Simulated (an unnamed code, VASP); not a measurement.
**Cd2H3I: VASP beside the unnamed code**

Wanted: the spread between two codes on one cell, functional and k mesh. The cell is invented: As first built, before any earlier steps moved the atoms or strained the cell (in the runner's words): Cd for Sr in the Sr2H3I structure of space group P-3m1. It may not be a known or stable phase. The cell is taken from a series of runs on this material, whose earlier steps may have relaxed, scaled, displaced or heated it; both programs get it as it stands.

Calculated with the unnamed code; plane waves, with VASP 6.6.1 beside it; PBE.

### Step 1. Set-up

The structure is trigonal, space group P-3m1 (No. 164). The conventional cell has a = 3.758 Å, b = 3.758 Å, c = 6.804 Å, α = 90.00°, β = 90.00°, γ = 120.00°. Nearest to Cd lie 7 H at 2.18 to 2.49 Å and 3 I at 3.08 Å. Nearest to H lie 6 H at 2.38 Å. H has 4 Cd at 2.18 to 2.19 Å nearest. I has 6 Cd at 3.08 Å nearest. It derives from Sr2H3I. As first built, before any earlier steps moved the atoms or strained the cell (in the runner's words): Cd for Sr in the Sr2H3I structure of space group P-3m1. Farther neighbours and most contacts between anions are not listed.

### Step 2. The unnamed code: relaxation of cell and atoms, PBE

The unnamed code runs on its default PAW (the set named soft_2) files.

The relaxed volume is the usual yardstick between codes: in a stiff, nearly cubic crystal its relative difference is about their pressure difference at one cell divided by the bulk modulus.

input.yaml reads:

```yaml
crystal:
  lattice:
    - [3.7577226792, 0.0, 0.0]
    - [-1.8788613396, 3.2542833006, 0.0]
    - [0.0, 0.0, 6.8044967852]
  atoms:
    - { symbol: Cd, position: [0.6666666667, 0.3333333333, 0.67865529] }
    - { symbol: Cd, position: [0.3333333333, 0.6666666667, 0.32134471] }
    - { symbol: H, position: [0.0, 0.0, 0.5] }
    - { symbol: H, position: [0.6666666667, 0.3333333333, 0.3572515] }
    - { symbol: H, position: [0.3333333333, 0.6666666667, 0.6427485] }
    - { symbol: I, position: [0.0, 0.0, 0.0] }
kpoints:
  mp_grid: { grid: [6, 6, 4] }
scf:
  occupations: { method: gaussian, width: 0.03 }
hamiltonian:
  xc: pbe
output:
  forces: true
  stress: true
relax:
  f_tol: 0.02
  max_steps: 60
  cell: {}
```

Launch:

```bash
$ dft run input.yaml --threads 2 --pin off --max-ram 4096MiB --backend cpu --events-out ev --progress --plain --runs-dir out
```

Numbers of over 12 decimals in the logs are rounded to 6 here.

Output:

```text
Engine: dft, aarch64-unknown-linux-gnu
Pseudopotentials: kind: paw
Pseudopotential: Cd, paw, valence charge 20, recommended cutoff 420 eV (normal), Cd.paw
Pseudopotential: H, paw, valence charge 1, recommended cutoff 420 eV (normal), H.paw
Pseudopotential: I, paw, valence charge 17, recommended cutoff 420 eV (normal), I.paw
Functional definition: PBE
  parameter kappa = 0.804
  parameter beta = 0.066725
  exchange = pbe_x(kappa = kappa, mu = beta*pi^2/3)
  correlation = pbe_c(beta = beta)
Crystal: 6 atoms, lattice volume = 83.210 Å³
Basis set: ecut = 420 eV, 1619 PW (Γ), exchange–correlation on 54×54×96 points (8 copies of the dense FFT grid, shifted against one another)
Bands: 36, of which v1, the nominal top of the filled ones, is band 30 counted from 1 (29 counted from 0)
Symmetry: 12 space group operations
Space group: P-3m1 (ITA 164), of the structure as read, at distance tolerance 4.4e-5 Å
k-points: 24 of 144
Non-local potential: Cd, projectors of the file, l = 0: 3, l = 1: 2, l = 2: 2, l = 3: 1
Non-local potential: H, projectors of the file, l = 0: 2, l = 1: 1
Non-local potential: I, projectors of the file, l = 0: 2, l = 1: 2, l = 2: 2, l = 3: 2
PAW form: soft (Blöchl's): semilocal exchange-correlation on the pseudo side does not see the compensation charge
PAW one-centre angular grid: Cd, 590 points (default); XC on 64 Gauss nodes
PAW one-centre angular grid: H, 110 points (default); XC on 64 Gauss nodes
PAW one-centre angular grid: I, 590 points (default); XC on 64 Gauss nodes
Initial density: superposition of atomic densities (neutral atoms: chi_scale 0, normalization atom), corrected by the library's trained network
Initial wavefunctions: pseudopotential atomic-orbital guess
Functional: x = pbe(κ = 0.804, μ = 0.219515), c = pbe(β = 0.066725)
SCF iter   1: F=—  HF=-24066.406509 eV  |F-HF|=—  |Δ(HF+E_count)|=         —  Δρ=6.20e-3  dr2=3.56e-2  ethr=1.77e-3  ⟨swp⟩=7.2  Hψ=3558  notcnv=0
preconditioner: auto → Resta (q_TF=auto, 2.584 Å⁻¹)  ε∞=5.2  [insulator: Δε(μ)=0.048 eV  Ē_g=11.527 eV  σ=0.030 eV  W_gap=0.62  n_scr=22 (ndim 8)  ℏωp=23.7 eV  f_vac=0.000  D(μ)=1.83/eV (n_scr^D=10)  ε∞_Penn≈5.2]
SCF iter   2: F=—  HF=-24066.399451 eV  |F-HF|=—  |Δ(HF+E_count)|=   7.06e-3  Δρ=1.61e-3  dr2=3.22e-3  ethr=5.93e-5  ⟨swp⟩=2.1  Hψ=1211  notcnv=0  defer=27
preconditioner: auto → Kerker (q_TF=auto, 2.584 Å⁻¹)  [metal: Δε(μ)=0.022 eV  Ē_g=11.537 eV  σ=0.030 eV  W_gap=0.40  n_scr=22 (ndim 8)  ℏωp=23.7 eV  f_vac=0.000  D(μ)=4.65/eV (n_scr^D=36)]
SCF iter   3: F=—  HF=-24066.399110 eV  |F-HF|=—  |Δ(HF+E_count)|=   3.41e-4  Δρ=8.78e-4  dr2=1.51e-3  ethr=5.36e-6  ⟨swp⟩=2.0  Hψ=1060  notcnv=0  defer=27
SCF iter   4: F=—  HF=-24066.398970 eV  |F-HF|=—  |Δ(HF+E_count)|=   1.40e-4  Δρ=3.97e-4  dr2=1.96e-4  ethr=2.51e-6  ⟨swp⟩=2.2  Hψ=1003  notcnv=0  defer=27
SCF iter   5: F=—  HF=-24066.398944 eV  |F-HF|=—  |Δ(HF+E_count)|=   2.63e-5  Δρ=8.59e-5  dr2=1.85e-5  ethr=3.27e-7  ⟨swp⟩=2.0  Hψ=1212  notcnv=0  defer=27
SCF iter   6: F=—  HF=-24066.398955 eV  |F-HF|=—  |Δ(HF+E_count)|=   1.16e-5  Δρ=5.55e-5  dr2=6.38e-6  ethr=3.09e-8  ⟨swp⟩=2.0  Hψ=1197  notcnv=0  defer=27
SCF iter   7: F=—  HF=-24066.398955 eV  |F-HF|=—  |Δ(HF+E_count)|=   7.93e-7  Δρ=3.68e-5  dr2=1.28e-6  ethr=1.06e-8  ⟨swp⟩=2.2  Hψ=990  notcnv=0  defer=27
SCF iter   8: F=-24066.398954 eV  HF=-24066.398954 eV  |F-HF|=3.85e-8  |Δ(HF+E_count)|=   1.97e-7  Δρ=5.21e-6  dr2=7.70e-8  ethr=1.67e-10  ⟨swp⟩=3.3  Hψ=3006  notcnv=0
SCF 1 converged in 8 iterations: F = -24066.398954 eV  dr2 = 7.70e-8
  greatest PAW one-centre occupation: 1.000 electrons in one spin orbital (limit 2), on the Cd atom at site 1 (counted from 0), in its partial waves of l = 0
relax step   1: F+E_penalty+E_count = -24066.39895430 eV  Δ(F+E_penalty+E_count) = +0.000e0 eV  max|allowed force component| = 4.523e-1 eV/Å  Δτ_max = 0.0000 Å  P = +7.114 GPa  Ω = 83.210 Å³  (8 SCF iters, dr2 threshold 1.00e-7 eV, accepted)
[...]
relax step  12: F+E_penalty+E_count = -24066.65711497 eV  Δ(F+E_penalty+E_count) = -7.743e-5 eV  max|allowed force component| = 4.414e-3 eV/Å  Δτ_max = 0.0024 Å  P = +0.001 GPa  Ω = 95.242 Å³  energy of the carried Pulay correction = -2.670e-5 eV  (6 SCF iters, dr2 threshold 1.09e-8 eV, accepted)
[...]
relax step  13: F+E_penalty+E_count = -24066.65714258 eV  Δ(F+E_penalty+E_count) = -2.761e-5 eV  max|allowed force component| = 5.835e-3 eV/Å  Δτ_max = 0.0036 Å  P = +0.024 GPa  Ω = 95.209 Å³  energy of the carried Pulay correction = +5.230e-8 eV  (9 SCF iters, accepted)
[...]
relax step  14: F+E_penalty+E_count = -24066.65714123 eV  Δ(F+E_penalty+E_count) = +1.348e-6 eV  max|allowed force component| = 5.862e-3 eV/Å  Δτ_max = 0.0000 Å  P = +0.024 GPa  Ω = 95.209 Å³  stress off target by 3.56e-2 GPa  SCF on the basis re-selected at this cell (its energy is not comparable with the rows above)  (7 SCF iters)
basis re-selected at this cell: Δ(F+E_penalty+E_count) = +1.348e-6 eV, ΔP = -0.000 GPa vs the last step (what re-selecting the basis moved, of the pressure what is left beyond the Pulay correction that the steps carried, after the strain that the cell walked since its last selection, with what the two solves' SCF thresholds leave and, on support functions, any second-order correction that the steps lacked; it is no m [...]
SCF converged after 7 iterations
Free energy (F): -24066.657141 eV
Harris-Foulkes:  -24066.657141 eV  (|F-HF|=0.00e0)
Internal energy: -24066.655543 eV  (E = F + TS)
E sigma→0 (E₀):  -24066.656342 eV
Entropy (-TS):   -0.001598 eV (-0.266 meV/atom)
Fermi energy:    9.482833 eV
--- Per-component energies (eV) ---
  E_band       = -1302.756214
  E_kinetic    = 1235.429266
  E_local      = -8832.314497  (includes V_loc(G=0)·N_el)
  E_nonlocal   = -18.604211
  E_hartree    = 4208.200459
  E_xc         = -505.831353
  E_vxc        = -603.265882  (∫ρ·V_xc dr)
  E_paw        = -12985.345103  (= ΣΔE_a)
  E_vpaw       = -1500.398734  (= ΣTr[D̂ρ^β])
  E_aug_tail   = -0.003071  (compensation charges beyond the density's cutoff)
  E_ewald      = -7168.187034
  E_smearing   = -0.001598  (= −TS)
  E_closure    = 0.000000  (closes the sum)
  Σ components = -24066.657141   (vs F -24066.657141, Δ=0.00e0)
--- Forces (eV/Å), atoms counted from 1 ---
  atom   1  Cd    -0.00000000    -0.00000000     0.00586238
  atom   2  Cd     0.00000000     0.00000000    -0.00586238
  atom   3  H      0.00000000     0.00000000     0.00000000
  atom   4  H      0.00000000     0.00000000     0.00097617
  atom   5  H      0.00000000    -0.00000000    -0.00097617
  atom   6  I      0.00000000     0.00000000     0.00000000
  max |Σ_I F_I| component: 2.89e-19 eV/Å
--- Stress (GPa, compression-positive) ---
        0.017771      -0.000000      -0.000000
       -0.000000       0.017771       0.000000
       -0.000000       0.000000       0.035609
  P = ⅓ Tr σ = 0.0237 GPa (0.237 kbar)
--- Relaxed structure (12 steps of the walk, 12 accepted, 2 SCFs on fresh bases) ---
  F+E_penalty+E_count = -24066.65714123 eV   max|allowed force component| = 5.862e-3 eV/Å   (the final SCF, on the basis selected at the relaxed cell)
  cell:  # Å, volume = 95.2086 Å³
    - [4.063975, 0, 2.878081145014126e-17]
    - [-2.031987, 3.519505, -1.4390405725070626e-17]
    - [5.211638955447011e-17, 0, 6.656466]
  atoms:
    - { symbol: Cd, position: [0.666667, 0.333333, 0.656789] }
    - { symbol: Cd, position: [0.333333, 0.666667, 0.343211] }
    - { symbol: H, position: [0.0, 0, 0.5] }
    - { symbol: H, position: [0.666667, 0.333333, 0.361254] }
    - { symbol: H, position: [0.333333, 0.666667, 0.638746] }
    - { symbol: I, position: [0, 0, 1.4871371970578346e-19] }
```

Wall time 22 s (2 threads of Arm Neoverse V2, shared host); peak memory 0.41 GiB.

The column dr2 measures how far the density is from self-consistency, as an energy; F and HF (Harris–Foulkes) agree once it is small.

### Step 3. VASP: relaxation of cell and atoms, PBE

The same cell, functional, mesh and smearing now go to VASP, with its own data sets.

Lines of VASP's logs that name or quote its potential files are left out.

INCAR reads:

```
SYSTEM = Cd2H3I
ALGO = Normal ; EDIFF = 1E-7
EDIFFG = -0.02 ; ENCUT = 600
GGA = PE ; IBRION = 2
ISIF = 3 ; ISMEAR = 0
LASPH = .TRUE. ; LCHARG = .FALSE.
LREAL = .FALSE. ; LWAVE = .FALSE.
NELM = 60 ; NSW = 80
PREC = Accurate ; SIGMA = 0.03
```

POSCAR reads:

```
Cd2H3I
1.0
    3.7577226792      0.0000000000      0.0000000000
   -1.8788613396      3.2542833006      0.0000000000
    0.0000000000      0.0000000000      6.8044967852
Cd H I
2 3 1
Direct
    0.6666666667      0.3333333333      0.6786552900
    0.3333333333      0.6666666667      0.3213447100
    0.0000000000      0.0000000000      0.5000000000
    0.6666666667      0.3333333333      0.3572515000
    0.3333333333      0.6666666667      0.6427485000
    0.0000000000      0.0000000000      0.0000000000
```

KPOINTS reads:

```
k-points
0
G
  6 6 4
  0 0 0
```

Potentials, in the order of the species: Cd, H and I (PBE family, release 64).

Launch:

```bash
$ mpirun -np 1 vasp_std > vasp.out
```

Output:

```text
[banner, memory and clock lines left out]
POSCAR found type information on POSCAR CdH I
 POSCAR found :  3 types and       6 ions
 LDA part: xc-table for (Slater+PW92), standard interpolation
 POSCAR, INCAR and KPOINTS ok, starting setup
 FFT: planning ... GRIDC
 FFT: planning ... GRID_SOFT
 FFT: planning ... GRID
 WAVECAR not read
 entering main loop
N       E                     dE             d eps       ncg     rms          rms(c)
DAV:   1     0.242253485485E+03    0.24225E+03   -0.18098E+04  1008   0.168E+03
DAV:   2    -0.354258444968E-01   -0.24229E+03   -0.23419E+03  1073   0.385E+02
DAV:   3    -0.113450595142E+02   -0.11310E+02   -0.11100E+02  1173   0.800E+01
DAV:   4    -0.114453208899E+02   -0.10026E+00   -0.10014E+00  1134   0.689E+00
DAV:   5    -0.114461732671E+02   -0.85238E-03   -0.85229E-03  1188   0.701E-01    0.116E+01
DAV:   6    -0.102093220535E+02    0.12369E+01   -0.19839E+00  1286   0.152E+01    0.882E+00
DAV:   7    -0.101066456992E+02    0.10268E+00   -0.11150E+00  1078   0.598E+00    0.317E+00
DAV:   8    -0.101239558793E+02   -0.17310E-01   -0.34019E-01  1161   0.492E+00    0.117E+00
DAV:   9    -0.100909694207E+02    0.32986E-01   -0.76283E-02  1156   0.206E+00    0.212E-01
DAV:  10    -0.100921226275E+02   -0.11532E-02   -0.11325E-02  1118   0.628E-01    0.246E-01
DAV:  11    -0.100913458750E+02    0.77675E-03   -0.43916E-03  1145   0.408E-01    0.946E-02
DAV:  12    -0.100911818426E+02    0.16403E-03   -0.48890E-04  1176   0.128E-01    0.373E-02
DAV:  13    -0.100911933556E+02   -0.11513E-04   -0.52420E-05  1113   0.518E-02    0.210E-02
DAV:  14    -0.100911912475E+02    0.21081E-05   -0.70838E-06  1143   0.189E-02    0.837E-03
DAV:  15    -0.100911899000E+02    0.13475E-05   -0.28329E-06  1139   0.749E-03    0.161E-03
DAV:  16    -0.100911899021E+02   -0.20509E-08   -0.31596E-07   959   0.286E-03
   1 F= -.10091190E+02 E0= -.10090030E+02  d E =-.100912E+02
[... from here on, the cycles between the ionic steps are left out ...]
   2 F= -.10313063E+02 E0= -.10311802E+02  d E =-.221873E+00
   3 F= -.10324448E+02 E0= -.10323245E+02  d E =-.233258E+00
   4 F= -.10324533E+02 E0= -.10323324E+02  d E =-.233344E+00
   5 F= -.10330780E+02 E0= -.10329464E+02  d E =-.624680E-02
   6 F= -.10339666E+02 E0= -.10338339E+02  d E =-.151329E-01
   7 F= -.10339730E+02 E0= -.10338425E+02  d E =-.151964E-01
   8 F= -.10340811E+02 E0= -.10339560E+02  d E =-.108094E-02
   9 F= -.10341871E+02 E0= -.10340752E+02  d E =-.214086E-02
  10 F= -.10342582E+02 E0= -.10341532E+02  d E =-.710871E-03
       N       E                     dE             d eps       ncg     rms          rms(c)
DAV:   1    -0.103543320778E+02   -0.11750E-01   -0.12932E+00  1028   0.884E+00    0.752E-01
DAV:   2    -0.103456390337E+02    0.86930E-02   -0.30198E-02  1118   0.209E+00    0.314E-01
DAV:   3    -0.103440106874E+02    0.16283E-02   -0.27137E-03  1083   0.449E-01    0.234E-01
DAV:   4    -0.103436444045E+02    0.36628E-03   -0.37424E-04  1083   0.174E-01    0.134E-01
DAV:   5    -0.103435286030E+02    0.11580E-03   -0.18172E-04  1058   0.127E-01    0.264E-02
DAV:   6    -0.103435297544E+02   -0.11514E-05   -0.30812E-05  1113   0.621E-02    0.161E-02
DAV:   7    -0.103435302366E+02   -0.48222E-06   -0.24298E-06  1088   0.140E-02    0.520E-03
DAV:   8    -0.103435300330E+02    0.20361E-06   -0.16279E-07   825   0.290E-03    0.290E-03
DAV:   9    -0.103435300249E+02    0.81136E-08   -0.54433E-08   509   0.177E-03
  11 F= -.10343530E+02 E0= -.10342647E+02  d E =-.165934E-02
[... lines that VASP prints between these steps are left out, but for these:]
 ZBRENT: interpolating
 ZBRENT: can't locate minimum, use default step
 ZBRENT: extrapolating
 reached required accuracy - stopping structural energy minimisation
```

(Part 1 of 2 ends here.)

[Lines on the potential files, build, host, timing and source positions are cut from VASP's logs without a mark.]

[Logs are printed without paths, hosts, clocks, repeated set-up lines and the standing remarks that a program may print on its own settings, such as how far it seeks lower states.]

[Hosts, paths, dates, database ids (printed as entryN), source tags and the programs' standing remarks are cut or masked in the printed files.]

[VASP runs that did not converge can be left out without a line of their own.]
